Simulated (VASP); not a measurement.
Level of theory: PBE GGA, VASP's PBE PAW potentials (set 64) (plane waves; VASP 6.6.1).

VASP input:

File POSCAR:
```
Mg
1.0
  3.2102946849   0.0000000000   0.0000000000
 -1.6051473425   2.7801972047   0.0000000000
  0.0000000000   0.0000000000   5.1134605730
Mg
2
direct
  0.6666670000   0.3333330000   0.7500000000
  0.3333330000   0.6666670000   0.2500000000
```

File KPOINTS:
```
kpoints
0
G
15 15 8
0 0 0
```

INCAR:
```
! general
SYSTEM=Mg
PREC  =Normal
ENCUT =400
LREAL =.FALSE.
LASPH =.TRUE.

! electronic loop
EDIFF =1E-5
NELM  =100
NELMIN=4
ALGO  =Fast

! smearing
ISMEAR=1
SIGMA =0.1

! functional
GGA   =PE

! ions
IBRION=2
NSW   =20
ISIF  =2
EDIFFG=-0.03

! output
LWAVE =.FALSE.
LCHARG=.FALSE.
```

POTCAR, in this order: Mg (PBE.64 set). Program: vasp_std.

The resulting files:

### OSZICAR
```
       N       E                     dE             d eps       ncg     rms          rms(c)
DAV:   1    -0.387948387478E+00   -0.38795E+00   -0.11035E+03  1620   0.378E+02
DAV:   2    -0.300744193873E+01   -0.26195E+01   -0.25048E+01  2244   0.257E+01
DAV:   3    -0.302579201749E+01   -0.18350E-01   -0.18054E-01  2232   0.283E+00
DAV:   4    -0.302583977272E+01   -0.47755E-04   -0.47739E-04  2304   0.125E-01
DAV:   5    -0.302584007268E+01   -0.29996E-06   -0.30037E-06  2190   0.714E-03    0.965E-01
RMM:   6    -0.301981816161E+01    0.60219E-02   -0.49081E-04  1620   0.267E-01    0.617E-01
RMM:   7    -0.301235155277E+01    0.74666E-02   -0.20577E-03  1620   0.504E-01    0.330E-02
RMM:   8    -0.301237022652E+01   -0.18674E-04   -0.91739E-05  1617   0.109E-01    0.785E-03
RMM:   9    -0.301237001618E+01    0.21033E-06   -0.85868E-06  1217   0.283E-02
   1 F= -.30123700E+01 E0= -.30122651E+01  d E =-.301237E+01
```

### OUTCAR
```
------------------------ aborting loop because EDIFF is reached ----------------------------------------
  FORCE on cell =-STRESS in cart. coord.  units (eV):
  Direction    XX          YY          ZZ          XY          YZ          ZX
  --------------------------------------------------------------------------------------
  Total       -0.0100624     -0.0100624      0.0686623      0.0000000      0.0000000      0.0000000
  in kB       -0.3532450     -0.3532451      2.4104239      0.0000000      0.0000000      0.0000000
  external PRESSURE =       0.5679779 kB  Pullay stress =       0.0000000 kB
  volume of cell :       45.64
      direct lattice vectors                 reciprocal lattice vectors
     3.210294685  0.000000000  0.000000000     0.311497884  0.179843358  0.000000000
    -1.605147343  2.780197205  0.000000000     0.000000000  0.359686715  0.000000000
     0.000000000  0.000000000  5.113460573     0.000000000  0.000000000  0.195562278
 POSITION                                       TOTAL-FORCE (eV/Angst)
 -----------------------------------------------------------------------------------
      1.60515      0.92673      3.83510        -0.000000      0.000000      0.000000
     -0.00000      1.85347      1.27837         0.000000     -0.000000      0.000000
 -----------------------------------------------------------------------------------
    total drift:                                0.000005     -0.000004      0.000001
  FREE ENERGIE OF THE ION-ELECTRON SYSTEM (eV)
  ---------------------------------------------------
  free  energy   TOTEN  =        -3.0123700162 eV

  energy  without entropy=       -3.0120552961  energy(sigma->0) =       -3.01226511

 reached required accuracy - stopping structural energy minimisation
```
(Selected blocks of OUTCAR.)

The compound is Mg in the hcp structure. Its cell comes from an earlier relaxation and is held fixed here (ISIF=2). A stress of 2.4 kB is left along c, so the cell is not fully relaxed at these settings: it is still somewhat short along c.
